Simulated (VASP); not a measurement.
Level of theory: PBE GGA, VASP's PBE PAW potentials (set 64) (plane waves; VASP).

The input files of a VASP run:

### POSCAR
```
VAs
1.0
  3.2336870000  -2.3631320000   0.0000000000
  3.2336870000   2.3631320000   0.0000000000
 -1.1737100000   0.0000000000   6.9838620000
V As
2 2
Cartesian
  1.6168435000   1.1815660000   0.0000000000
  1.0299885000  -1.1815660000   3.4919310000
  2.9402595000  -0.3856631424   1.7459655000
  2.3534045000   0.3856631424   5.2378965000
```

INCAR:
```
ISMEAR = 0
LCHARG = F
ALGO = Normal   ! blocked Davidson
LORBIT = 10
NUPDOWN = 4
SIGMA = 0.05   ! width (eV)
LASPH = T   ! aspherical one-centre terms
PREC = Accurate
LWAVE = F
MAGMOM = 2*2.0 2*0.0
ISPIN = 2   ! spin-polarised
LMAXMIX = 4
SYSTEM = VAs
GGA = PE   ! PBE
NELM = 100
ISIF = 2
EDIFF = 1E-6
LREAL = F
ENCUT = 400
```

KPOINTS:
```
Automatic mesh
0
gamma
5 5 3
0 0 0
```

POTCAR, in this order: V_sv As (PBE.64 set). Program: vasp_std.

Problem. Predict the energy per atom (σ→0), pressure, largest force.

Solution. 
The energy per atom (σ→0) comes out as -6.217 eV/atom. The cell moment is held at 4 μB by NUPDOWN, not found by the run, and the pressure is -120.5 kbar. The largest force comes out as 0.180 eV/Å.

File OSZICAR:
```
...
DAV:  11    -0.248702689623E+02   -0.60838E-02   -0.16640E-02  3024   0.908E-01    0.333E-01
DAV:  12    -0.248717121740E+02   -0.14432E-02   -0.27841E-03  3216   0.400E-01    0.158E-01
DAV:  13    -0.248717903184E+02   -0.78144E-04   -0.21069E-03  3136   0.313E-01    0.781E-02
DAV:  14    -0.248719072345E+02   -0.11692E-03   -0.22997E-04  2840   0.113E-01    0.459E-02
DAV:  15    -0.248719280565E+02   -0.20822E-04   -0.74705E-05  3040   0.720E-02    0.320E-02
DAV:  16    -0.248719233883E+02    0.46683E-05   -0.55996E-05  3168   0.426E-02    0.105E-02
DAV:  17    -0.248719237737E+02   -0.38541E-06   -0.57045E-06  2408   0.154E-02
   1 F= -.24871924E+02 E0= -.24868703E+02  d E =-.644172E-02  mag=     4.0000
```

The structure was generated: VAs was put into the tenorite type (C2/c), which need not be its known phase. The cell was not relaxed at this level. The run is one of a series of settings (NUPDOWN = 4 against the base run), some of them coarse on purpose.
